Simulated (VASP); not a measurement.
# TaAlO3 (R32) in VASP: a series of runs, part 2 of 2

VASP 6.6.1. Earlier steps stand in the parts before.

### 3 Relaxation of cell and atoms, PBE

This run uses another cell than the first one, of 10.27 Å³/atom, 0.996 times its volume.

INCAR

```
SYSTEM = TaAlO3
ALGO = Normal ; EDIFF = 1E-7
EDIFFG = -0.005 ; ENCUT = 520
GGA = PE ; IBRION = 2
ISIF = 3 ; ISMEAR = 0
KPAR = 4 ; LASPH = .True.
LCHARG = .False. ; LREAL = .False.
LWAVE = .False. ; NELM = 120
NSW = 60 ; POTIM = 0.3
PREC = Accurate ; SIGMA = 0.1
```

KPOINTS

```
k-points
0
Gamma
  8 8 8
  0 0 0
```

POSCAR

```
TaAlO3                                  
1.0
    2.6281176581      1.5173444394      4.2915477755
   -2.6281176581      1.5173444394      4.2915477755
    0.0000000000     -3.0346888689      4.2915477755
  Ta              Al              O             
     2     2     6
Direct
     0.9006041010715281    0.9006041010715281    0.9006041010715268
     0.0993958989284719    0.0993958989284719    0.0993958989284732
     0.3955506579126565    0.3955506579126565    0.3955506579126564
     0.6044493420873435    0.6044493420873435    0.6044493420873436
     0.5000000000000001    0.2224500587209550    0.7775499412790451
     0.2224500587209550    0.7775499412790452    0.5000000000000000
     0.7775499412790451    0.5000000000000000    0.2224500587209551
     0.6507904106340989    0.0000000000000002    0.3492095893659007
     0.9999999999999998    0.3492095893659012    0.6507904106340994
     0.3492095893659014    0.6507904106340988    0.0000000000000000
```

Potentials or basis: VASP PAW PBE potentials, release 64 (Ta_pv, Al, O).

Run with:

```
$ cat potpaw_PBE.64/Ta_pv/POTCAR potpaw_PBE.64/Al/POTCAR potpaw_PBE.64/O/POTCAR > POTCAR
$ mpirun -np 4 vasp_std > vasp.out
```

OUTCAR:

```text
SYSTEM = TaAlO3
   EDIFF = 1E-7
   EDIFFG = -0.005
   ENCUT = 520
   GGA = PE
   IBRION = 2
   ISIF = 3
   ISMEAR = 0
   LASPH = .True.
   LREAL = .False.
   NELM = 120
   NSW = 60
   POTIM = 0.3
   PREC = Accurate

 ion  position               nearest neighbor table
   1  0.901  0.901  0.901-   6 2.10   7 2.10   5 2.10   8 2.24   9 2.24  10 2.24   2 2.56   4 3.07
                             4 3.07   4 3.07   2 3.49   2 3.49   2 3.49
   2  0.099  0.099  0.099-   6 2.10   5 2.10   7 2.10   9 2.24   8 2.24  10 2.24   1 2.56   3 3.07
                             3 3.07   3 3.07   1 3.49   1 3.49   1 3.49
   3  0.396  0.396  0.396-  10 1.89   9 1.89   8 1.89   5 1.98   7 1.98   6 1.98   4 2.69   2 3.07
                             2 3.07   2 3.07
   4  0.604  0.604  0.604-  10 1.89   8 1.89   9 1.89   7 1.98   5 1.98   6 1.98   3 2.69   1 3.07
                             1 3.07   1 3.07
   5  0.500  0.222  0.778-   3 1.98   4 1.98   2 2.10   1 2.10
   6  0.222  0.778  0.500-   3 1.98   4 1.98   1 2.10   2 2.10
   7  0.778  0.500  0.222-   4 1.98   3 1.98   1 2.10   2 2.10
   8  0.651  0.000  0.349-   4 1.89   3 1.89   1 2.24   2 2.24
   9  0.000  0.349  0.651-   3 1.89   4 1.89   2 2.24   1 2.24
  10  0.349  0.651  0.000-   3 1.89   4 1.89   1 2.24   2 2.24

  LATTYP: Found a trigonal (rhomboedric) cell.
 ALAT       =     5.2561125256
 COS(alpha) =     0.4999766382

  Lattice vectors:

 A1 = (   2.6281176581,   1.5173444394,   4.2915477755)
 A2 = (  -2.6281176581,   1.5173444394,   4.2915477755)
 A3 = (   0.0000000000,  -3.0346888689,   4.2915477755)

Analysis of symmetry for initial positions (statically):
=====================================================================
 Subroutine PRICEL returns:
 Original cell was already a primitive cell.

 Routine SETGRP: Setting up the symmetry group for a
 trigonal (rhombohedral) supercell.

 Subroutine GETGRP returns: Found  6 space group operations
 (whereof  6 operations were pure point group operations)
 out of a pool of 12 trial point group operations.

The static configuration has the point symmetry D_3 .

Analysis of symmetry for dynamics (positions and initial velocities):
=====================================================================
 Subroutine PRICEL returns:
 Original cell was already a primitive cell.

 Routine SETGRP: Setting up the symmetry group for a
 trigonal (rhombohedral) supercell.

 Subroutine GETGRP returns: Found  6 space group operations
 (whereof  6 operations were pure point group operations)
 out of a pool of 12 trial point group operations.

The dynamic configuration has the point symmetry D_3 .

 Subroutine INISYM returns: Found  6 space group operations
 (whereof  6 operations are pure point group operations),
 and found     1 'primitive' translations

----------------------------------------------------------------------------------------

                                     Primitive cell

  volume of cell :     102.6820

  direct lattice vectors                    reciprocal lattice vectors
     2.628117658  1.517344439  4.291547775     0.190250234  0.109841024  0.077672055
    -2.628117658  1.517344439  4.291547775    -0.190250234  0.109841024  0.077672055
     0.000000000 -3.034688869  4.291547775     0.000000000 -0.219682048  0.077672055

  length of vectors
     5.256112526  5.256112526  5.256112522     0.233008906  0.233008906  0.233008906

[... 77 lines left out ...]
 [... further k-points ...]
   k-points           NKPTS =     65   k-points in BZ     NKDIM =     65   number of bands    NBANDS=     38
   number of dos      NEDOS =    301   number of ions     NIONS =     10
   total plane-waves  NPLWV =  64000
   dimension x,y,z NGX =    40 NGY =   40 NGZ =   40
   dimension x,y,z NGXF=    80 NGYF=   80 NGZF=   80
   ions per type =               2   2   6
   NGX,Y,Z   is equivalent  to a cutoff of  12.65, 12.65, 12.65 a.u.
   NGXF,Y,Z  is equivalent  to a cutoff of  25.30, 25.30, 25.30 a.u.
 SYSTEM =  TaAlO3
   PREC   = accura    normal or accurate (medium, high low for compatibility)
   ISTART =      0    job   : 0-new  1-cont  2-samecut
   ICHARG =      2    charge: 1-file 2-atom 10-const
   ISPIN  =      1    spin polarized calculation?
   LNONCOLLINEAR =      F non collinear calculations
   LSORBIT =      F    spin-orbit coupling
   LASPH  =      T    aspherical Exc in radial PAW
   ENCUT  =  520.0 eV  38.22 Ry    6.18 a.u.   9.77  9.77  9.77*2*pi/ulx,y,z
   NELM   =    120;   NELMIN=  2; NELMDL= -5     # of ELM steps
   EDIFF  = 0.1E-06   stopping-criterion for ELM
   LREAL  =      F    real-space projection
   EDIFFG = -.5E-02   stopping-criterion for IOM
   NSW    =     60    number of steps for IOM
   IBRION =      2    ionic relax: 0-MD 1-quasi-New 2-CG
   NFREE  =      1    steps in history (QN), initial steepest desc. (CG)
   ISIF   =      3    stress and relaxation
   ISYM   =      2    0-nonsym 1-usesym 2-fastsym
   POTIM  = 0.3000    time-step for ionic-motion
   TEBEG  =    0.0;   TEEND  =   0.0 temperature during run
   PSTRESS=    0.0 pullay stress
   NELECT =      64.0000    total number of electrons
   NUPDOWN=      -1.0000    fix difference up-down
   EMIN   =  10.00;   EMAX   =-10.00  energy-range for DOS
   EFERMI =   0.00;   METHOD = LEGACY
   ISMEAR =     0;   SIGMA  =   0.10  broadening in eV -4-tet -1-fermi 0-gaus
   EFERMI_NEDOS =   21; number of points for ismear=-14 and -15
   IALGO  =     38    algorithm
   IMIX   =      4    mixing-type and parameters
     AMIX     =   0.40;   BMIX     =  1.00
     AMIX_MAG =   1.60;   BMIX_MAG =  1.00
  volume/ion in A,a.u.               =      10.27        69.29
  Fermi-wavevector in a.u.,A,eV,Ry     =   1.398417  2.642625 26.607155  1.955571
  Thomas-Fermi vector in A             =   2.521577
   LORBIT       =      0    0 simple, 1 ext, 2 COOP (PROOUT), +10 PAW based schemes
   GGA     = PE    functional components
   LHFCALC =     F    Hartree Fock is set to
   AEXX    =    0.0000 exact exchange contribution
   IVDW    =     0    specifies the selected vdW correction
   LEPSILON=     F    determine dielectric tensor
   LRPA    =     F    only Hartree local field effects (RPA)
 conjugate gradient relaxation of ions
 non-spin polarized calculation
 Gauss-broadening in eV      SIGMA  =   0.10
  energy-cutoff  :      520.00
  volume of cell :      102.68
 maximum number of plane-waves:      2788
   NGX = 19   NGY = 19   NGZ = 19

 number of electron      64.0000002 magnetization

 Free energy of the ion-electron system (eV)
  ---------------------------------------------------
  ext. energy  EPLUGINS =         0.00000000
  ---------------------------------------------------
  free energy    TOTEN  =       -84.80488311 eV

  energy without entropy =      -84.79108697  energy(sigma->0) =      -84.79798504

 E-fermi :   8.3321     XC(G=0): -11.8149

 val. band max:        8.3224658887   @ k =  -0.3750   0.3750   0.3750
 cond. band min:       8.3366780459   @ k =  -0.1250   0.1250   0.0000
 fundamental gap:      0.0142121572
 Fermi energy:         8.3321181572

 k-point     1 :       0.0000    0.0000    0.0000
  band No.  band energies     occupation
      1     -28.0037      2.00000
      2     -27.8245      2.00000
      3     -27.8245      2.00000
      4     -27.7319      2.00000
      5     -27.7319      2.00000
      6     -26.9147      2.00000
[... 973 lines left out ...]
     37      11.1677      0.00000
     38      11.9562      0.00000

 [... further k-points ...]
[... 5 lines left out ...]
  --------------------------------------------------------------------------------------
  -------------------------------------------------------------------------------------
  Total        0.0095666      0.0095666     -0.0007519      0.0000000     -0.0000000      0.0000000
  in kB        0.1492704      0.1492704     -0.0117321      0.0000000     -0.0000000      0.0000000
  external PRESSURE =       0.0956029 kB  Pullay stress =       0.0000000 kB

 VOLUME and BASIS-vectors are now :
 -----------------------------------------------------------------------------
  energy-cutoff  :      520.00
  volume of cell :      102.68
      direct lattice vectors                 reciprocal lattice vectors
     2.628117658  1.517344439  4.291547775     0.190250234  0.109841024  0.077672055
    -2.628117658  1.517344439  4.291547775    -0.190250234  0.109841024  0.077672055
     0.000000000 -3.034688869  4.291547775     0.000000000 -0.219682048  0.077672055

 POSITION                                       TOTAL-FORCE (eV/Angst)
 -----------------------------------------------------------------------------------
      0.00000      0.00000     11.59496        -0.000000     -0.000000     -0.000298
      0.00000      0.00000      1.27969        -0.000000      0.000000      0.000298
      0.00000      0.00000      5.09257        -0.000000     -0.000000     -0.000460
      0.00000      0.00000      7.78207        -0.000000      0.000000      0.000460
      0.72943     -1.26342      6.43732        -0.000166      0.000288     -0.000000
     -1.45887      0.00000      6.43732         0.000332      0.000000     -0.000000
      0.72943      1.26342      6.43732        -0.000166     -0.000288     -0.000000
      1.71035     -0.07227      4.29155        -0.000177     -0.000307     -0.000000
     -0.91776     -1.44508      4.29155        -0.000177      0.000307     -0.000000
     -0.79259      1.51734      4.29155         0.000354      0.000000     -0.000000
 -----------------------------------------------------------------------------------
    total drift:                                0.000000      0.000000     -0.000000

  FREE ENERGIE OF THE ION-ELECTRON SYSTEM (eV)
  ---------------------------------------------------
  free  energy   TOTEN  =       -84.8048831149 eV

  energy  without entropy=      -84.7910869670  energy(sigma->0) =      -84.79798504

 reached required accuracy - stopping structural energy minimisation
```

Run time: 51 s. Hardware: 4 MPI ranks of AMD EPYC 9R45 (Zen 5), shared host; peak memory 0.35 GiB.

Results:

- Free energy: -84.8049 eV
- Pressure after relaxing: 0.0 GPa
- Band gap on the k mesh: none (metal or under the smearing width)

Final structure:
```cif
data_structure
_symmetry_space_group_name_H-M 'P 1'
_symmetry_Int_Tables_number 1
_cell_length_a 5.2561
_cell_length_b 5.2561
_cell_length_c 5.2561
_cell_angle_alpha 60.002
_cell_angle_beta 60.002
_cell_angle_gamma 60.002
_cell_volume 102.68
loop_
_atom_site_label
_atom_site_type_symbol
_atom_site_fract_x
_atom_site_fract_y
_atom_site_fract_z
_atom_site_occupancy
Ta1 Ta 0.90060 0.90060 0.90060 1
Ta2 Ta 0.09940 0.09940 0.09940 1
Al1 Al 0.39555 0.39555 0.39555 1
Al2 Al 0.60445 0.60445 0.60445 1
O1 O 0.50000 0.22245 0.77755 1
O2 O 0.22245 0.77755 0.50000 1
O3 O 0.77755 0.50000 0.22245 1
O4 O 0.65079 0.00000 0.34921 1
O5 O 0.00000 0.34921 0.65079 1
O6 O 0.34921 0.65079 0.00000 1
```

Levels at points of the mesh, in eV from the Fermi level:
```tsv
k point	band 28	band 29	band 30	band 31	band 32	band 33	band 34	band 35	band 36	band 37
(0.00, 0.00, 0.00)	-4.75	-4.75	-4.14	-1.61	0.40	0.40	1.18	1.38	1.38	2.67
(0.50, 0.00, 0.00)	-5.03	-4.83	-4.38	-1.20	-0.51	0.51	0.61	1.88	2.44	2.85
(0.50, 0.50, 0.00)	-5.27	-4.99	-4.53	-1.35	-0.59	0.43	0.59	2.17	2.33	3.39
(0.50, 0.50, 0.50)	-4.83	-4.83	-4.82	-1.27	0.04	0.04	1.61	1.61	2.37	3.25
```

Caveat: the relaxation stopped at its first step, so nothing moved. The run has no spin-orbit coupling, so splittings on Ta are missing.
